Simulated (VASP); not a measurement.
# NaMo (Pm-3m) in VASP: single point with PBEsol

Aim: the single point of NaMo with PBEsol.

Program: VASP 6.6.1. These are calculated values, not measurements. Logs are shortened: lines on timing, memory, paths and dates and some standing lists are left out, and cuts for length are marked.

## Step 1: The crystal as given

The structure is cubic, space group Pm-3m (No. 221). The conventional cell has a = 3.683 Å, b = 3.683 Å, c = 3.683 Å, α = 90.00°, β = 90.00°, γ = 90.00°. Mo (site symmetry m-3m) has 8 Na at 3.19 Å as nearest neighbours. Na (site symmetry m-3m) is surrounded by 8 Mo at 3.19 Å.

The cell was built by a generator and needn't be a form met in nature.

## Step 2: Single point, PBEsol

The input, INCAR:

```
  PREC = Accurate
  ENCUT = 520
  EDIFF = 1E-7
  ISMEAR = 0
  SIGMA = 0.1
  LREAL = F
  LASPH = T
  NELM = 60
  ALGO = Normal
  ISIF = 2
  LWAVE = F
  LCHARG = T
  GGA = PS
  LELF = T
  LVHAR = T
  NBANDS = 18
```

The input, KPOINTS:

```
regular mesh
0
Gamma
  6 6 6
```

The input, POSCAR:

```
NaMo
1.0
    3.6832945400      0.0000000000      0.0000000000
    0.0000000000      3.6832945400      0.0000000000
    0.0000000000      0.0000000000      3.6832945400
Mo Na
1 1
Direct
    0.0000000000      0.0000000000      0.0000000000
    0.5000000000      0.5000000000      0.5000000000
```

Potentials or basis: VASP PAW PBE potentials, release 64 (Mo_sv, Na_pv).

Command:

```console
$ cat potpaw_PBE.64/Mo_sv/POTCAR potpaw_PBE.64/Na_pv/POTCAR > POTCAR
$ mpirun -np 1 vasp_std > vasp.out
```

OUTCAR:

```text
PREC = Accurate
   ENCUT = 520
   EDIFF = 1E-7
   ISMEAR = 0
   LREAL = F
   LASPH = T
   NELM = 60
   ISIF = 2
   GGA = PS

 ion  position               nearest neighbor table
   1  0.000  0.000  0.000-
   2  0.500  0.500  0.500-

  LATTYP: Found a simple cubic cell.
 ALAT       =     3.6832945400

  Lattice vectors:

 A1 = (   3.6832945400,   0.0000000000,   0.0000000000)
 A2 = (   0.0000000000,   3.6832945400,   0.0000000000)
 A3 = (   0.0000000000,   0.0000000000,   3.6832945400)

Analysis of symmetry for initial positions (statically):
=====================================================================
 Subroutine PRICEL returns:
 Original cell was already a primitive cell.

 Routine SETGRP: Setting up the symmetry group for a
 simple cubic supercell.

 Subroutine GETGRP returns: Found 48 space group operations
 (whereof 48 operations were pure point group operations)
 out of a pool of 48 trial point group operations.

The static configuration has the point symmetry O_h .

Analysis of symmetry for dynamics (positions and initial velocities):
=====================================================================
 Subroutine PRICEL returns:
 Original cell was already a primitive cell.

 Routine SETGRP: Setting up the symmetry group for a
 simple cubic supercell.

 Subroutine GETGRP returns: Found 48 space group operations
 (whereof 48 operations were pure point group operations)
 out of a pool of 48 trial point group operations.

The dynamic configuration has the point symmetry O_h .

 Subroutine INISYM returns: Found 48 space group operations
 (whereof 48 operations are pure point group operations),
 and found     1 'primitive' translations

----------------------------------------------------------------------------------------

                                     Primitive cell

  volume of cell :      49.9700

  direct lattice vectors                    reciprocal lattice vectors
     3.683294540  0.000000000  0.000000000     0.271496072  0.000000000  0.000000000
     0.000000000  3.683294540  0.000000000     0.000000000  0.271496072  0.000000000
     0.000000000  0.000000000  3.683294540     0.000000000  0.000000000  0.271496072

  length of vectors
     3.683294540  3.683294540  3.683294540     0.271496072  0.271496072  0.271496072

  position of ions in fractional coordinates (direct lattice)
     0.000000000  0.000000000  0.000000000
     0.500000000  0.500000000  0.500000000

  ion indices of the primitive-cell ions
   primitive index   ion index
                 1           1
                 2           2

----------------------------------------------------------------------------------------

 KPOINTS: regular mesh

Automatic generation of k-mesh.
 Grid dimensions read from file:
 generate k-points for:    6    6    6

 Generating k-lattice:

  Cartesian coordinates                     Fractional coordinates (reciprocal lattice)
     0.045249345  0.000000000  0.000000000     0.166666667  0.000000000  0.000000000
     0.000000000  0.045249345  0.000000000     0.000000000  0.166666667  0.000000000
     0.000000000  0.000000000  0.045249345     0.000000000  0.000000000  0.166666667

  Length of vectors
     0.045249345  0.045249345  0.045249345

  Shift w.r.t. Gamma in fractional coordinates (k-lattice)
     0.000000000  0.000000000  0.000000000

 Subroutine IBZKPT returns following result:
 ===========================================

 Found     20 irreducible k-points:

 Following reciprocal coordinates:
            Coordinates               Weight
  0.000000  0.000000  0.000000      1.000000
  0.166667  0.000000  0.000000      6.000000
  0.333333  0.000000  0.000000      6.000000
  0.500000  0.000000  0.000000      3.000000
  0.166667  0.166667  0.000000     12.000000
  0.333333  0.166667  0.000000     24.000000
[... 12 lines left out ...]
  0.500000  0.500000  0.333333      6.000000
  0.500000  0.500000  0.500000      1.000000
   k-points           NKPTS =     20   k-points in BZ     NKDIM =     20   number of bands    NBANDS=     18
   number of dos      NEDOS =    301   number of ions     NIONS =      2
   total plane-waves  NPLWV =  21952
   dimension x,y,z NGX =    28 NGY =   28 NGZ =   28
   dimension x,y,z NGXF=    56 NGYF=   56 NGZF=   56
   ions per type =               1   1
   NGX,Y,Z   is equivalent  to a cutoff of  12.64, 12.64, 12.64 a.u.
   NGXF,Y,Z  is equivalent  to a cutoff of  25.28, 25.28, 25.28 a.u.
 SYSTEM =  unknown system
   PREC   = accura    normal or accurate (medium, high low for compatibility)
   ISTART =      0    job   : 0-new  1-cont  2-samecut
   ICHARG =      2    charge: 1-file 2-atom 10-const
   ISPIN  =      1    spin polarized calculation?
   LNONCOLLINEAR =      F non collinear calculations
   LSORBIT =      F    spin-orbit coupling
   LASPH  =      T    aspherical Exc in radial PAW
   ENCUT  =  520.0 eV  38.22 Ry    6.18 a.u.   6.85  6.85  6.85*2*pi/ulx,y,z
   NELM   =     60;   NELMIN=  2; NELMDL= -5     # of ELM steps
   EDIFF  = 0.1E-06   stopping-criterion for ELM
   LREAL  =      F    real-space projection
   EDIFFG = 0.1E-05   stopping-criterion for IOM
   NSW    =      0    number of steps for IOM
   IBRION =     -1    ionic relax: 0-MD 1-quasi-New 2-CG
   NFREE  =      0    steps in history (QN), initial steepest desc. (CG)
   ISIF   =      2    stress and relaxation
   ISYM   =      2    0-nonsym 1-usesym 2-fastsym
   POTIM  = 0.5000    time-step for ionic-motion
   TEBEG  =    0.0;   TEEND  =   0.0 temperature during run
   PSTRESS=    0.0 pullay stress
   NELECT =      21.0000    total number of electrons
   NUPDOWN=      -1.0000    fix difference up-down
   EMIN   =  10.00;   EMAX   =-10.00  energy-range for DOS
   EFERMI =   0.00;   METHOD = LEGACY
   ISMEAR =     0;   SIGMA  =   0.10  broadening in eV -4-tet -1-fermi 0-gaus
   EFERMI_NEDOS =   21; number of points for ismear=-14 and -15
   IALGO  =     38    algorithm
   IMIX   =      4    mixing-type and parameters
     AMIX     =   0.40;   BMIX     =  1.00
     AMIX_MAG =   1.60;   BMIX_MAG =  1.00
  volume/ion in A,a.u.               =      24.98       168.61
  Fermi-wavevector in a.u.,A,eV,Ry     =   1.226248  2.317272 20.458849  1.503683
  Thomas-Fermi vector in A             =   2.361255
   LORBIT       =      0    0 simple, 1 ext, 2 COOP (PROOUT), +10 PAW based schemes
   GGA     = PS    functional components
   LHFCALC =     F    Hartree Fock is set to
   AEXX    =    0.0000 exact exchange contribution
   IVDW    =     0    specifies the selected vdW correction
   LEPSILON=     F    determine dielectric tensor
   LRPA    =     F    only Hartree local field effects (RPA)
 non-spin polarized calculation
 Gauss-broadening in eV      SIGMA  =   0.10
  energy-cutoff  :      520.00
  volume of cell :       49.97
 maximum number of plane-waves:      1376
 NGX is ok and might be reduce to    28
   NGX = 13   NGY = 13   NGZ = 13

 number of electron      21.0000010 magnetization

 Free energy of the ion-electron system (eV)
  ---------------------------------------------------
  ext. energy  EPLUGINS =         0.00000000
  ---------------------------------------------------
  free energy    TOTEN  =        -8.28888595 eV

  energy without entropy =       -8.26377699  energy(sigma->0) =       -8.27633147

 E-fermi :   3.2560     XC(G=0):  -9.4204

 val. band max:        3.2548479092   @ k =   0.5000   0.3333   0.0000
 cond. band min:       3.2745528357   @ k =   0.3333   0.3333   0.0000
 fundamental gap:      0.0197049264
 Fermi energy:         3.2559786928

 k-point     1 :       0.0000    0.0000    0.0000
  band No.  band energies     occupation
      1     -57.6445      2.00000
      2     -31.6862      2.00000
      3     -31.6862      2.00000
      4     -31.6862      2.00000
      5     -19.4500      2.00000
      6     -19.4500      2.00000
[... 10 lines left out ...]
     17      13.1451      0.00000
     18      13.1451      0.00000

 k-point     2 :       0.1667    0.0000    0.0000
  band No.  band energies     occupation
      1     -57.6440      2.00000
      2     -31.6967      2.00000
      3     -31.6853      2.00000
      4     -31.6853      2.00000
      5     -19.4575      2.00000
      6     -19.4497      2.00000
[... 10 lines left out ...]
     17      12.7276      0.00000
     18      14.1320      0.00000

 k-point     3 :       0.3333    0.0000    0.0000
  band No.  band energies     occupation
      1     -57.6429      2.00000
      2     -31.7177      2.00000
      3     -31.6836      2.00000
      4     -31.6836      2.00000
      5     -19.4723      2.00000
      6     -19.4491      2.00000
[... 10 lines left out ...]
     17      11.9547      0.00000
     18      14.7462      0.00000

 k-point     4 :       0.5000    0.0000    0.0000
  band No.  band energies     occupation
      1     -57.6424      2.00000
      2     -31.7282      2.00000
      3     -31.6827      2.00000
      4     -31.6827      2.00000
      5     -19.4798      2.00000
      6     -19.4488      2.00000
[... 291 lines left out ...]
      4     -31.7110      2.00000
      5     -19.4738      2.00000
      6     -19.4670      2.00000
[... 10 lines left out ...]
     17      11.0496      0.00000
     18      11.4651      0.00000

 k-point    19 :       0.5000    0.5000    0.3333
  band No.  band energies     occupation
      1     -57.6389      2.00000
      2     -31.7215      2.00000
      3     -31.7215      2.00000
      4     -31.7102      2.00000
      5     -19.4733      2.00000
      6     -19.4733      2.00000
[... 10 lines left out ...]
     17      11.1513      0.00000
     18      12.1881      0.00000

 k-point    20 :       0.5000    0.5000    0.5000
  band No.  band energies     occupation
      1     -57.6384      2.00000
      2     -31.7205      2.00000
      3     -31.7205      2.00000
      4     -31.7205      2.00000
      5     -19.4731      2.00000
      6     -19.4731      2.00000
[... 10 lines left out ...]
     17      10.7016      0.00000
     18      11.4508      0.00000

------------------------ aborting loop because EDIFF is reached ----------------------------------------

  FORCE on cell =-STRESS in cart. coord.  units (eV):
  Direction    XX          YY          ZZ          XY          YZ          ZX
  --------------------------------------------------------------------------------------
  -------------------------------------------------------------------------------------
  Total       -3.7575169     -3.7575169     -3.7575169      0.0000000     -0.0000000     -0.0000000
  in kB     -120.4764543   -120.4764543   -120.4764543      0.0000000     -0.0000000     -0.0000000
  external PRESSURE =    -120.4764543 kB  Pullay stress =       0.0000000 kB

 VOLUME and BASIS-vectors are now :
 -----------------------------------------------------------------------------
  energy-cutoff  :      520.00
  volume of cell :       49.97
      direct lattice vectors                 reciprocal lattice vectors
     3.683294540  0.000000000  0.000000000     0.271496072  0.000000000  0.000000000
     0.000000000  3.683294540  0.000000000     0.000000000  0.271496072  0.000000000
     0.000000000  0.000000000  3.683294540     0.000000000  0.000000000  0.271496072

 POSITION                                       TOTAL-FORCE (eV/Angst)
 -----------------------------------------------------------------------------------
      0.00000      0.00000      0.00000         0.000000      0.000000      0.000000
      1.84165      1.84165      1.84165         0.000000      0.000000      0.000000
 -----------------------------------------------------------------------------------
    total drift:                                0.000000      0.000000      0.000000

  FREE ENERGIE OF THE ION-ELECTRON SYSTEM (eV)
  ---------------------------------------------------
  free  energy   TOTEN  =        -8.2888859458 eV

  energy  without entropy=       -8.2637769941  energy(sigma->0) =       -8.27633147
```

Wall time 17 s (1 thread of Intel Xeon Platinum 8259CL at 2.50GHz (Skylake/Cascade Lake), shared host); peak memory 0.16 GiB.

Results:

| Quantity | Value |
| --- | --- |
| Free energy | -8.2889 eV |
| Pressure | -12.0 GPa |
| Band gap on the k mesh | none (metal or under the smearing width) |

Levels at points of the mesh, in eV from the Fermi level:
| k point | band 7 | band 8 | band 9 | band 10 | band 11 | band 12 | band 13 | band 14 |
| --- | --- | --- | --- | --- | --- | --- | --- | --- |
| (0.00, 0.00, 0.00) | -22.71 | -4.26 | -1.26 | -1.26 | 0.66 | 0.66 | 0.66 | 7.04 |
| (0.50, 0.00, 0.00) | -22.70 | -2.35 | -0.97 | -0.67 | -0.03 | -0.03 | 0.74 | 1.85 |
| (0.50, 0.50, 0.00) | -22.70 | -1.64 | -1.20 | 0.06 | 0.06 | 1.29 | 1.49 | 1.49 |
| (0.50, 0.50, 0.50) | -22.73 | -1.18 | -1.18 | -1.18 | 1.33 | 1.33 | 3.69 | 3.69 |

Caveat: the PAW data sets were made with another functional, which shifts forces and pressure a little.
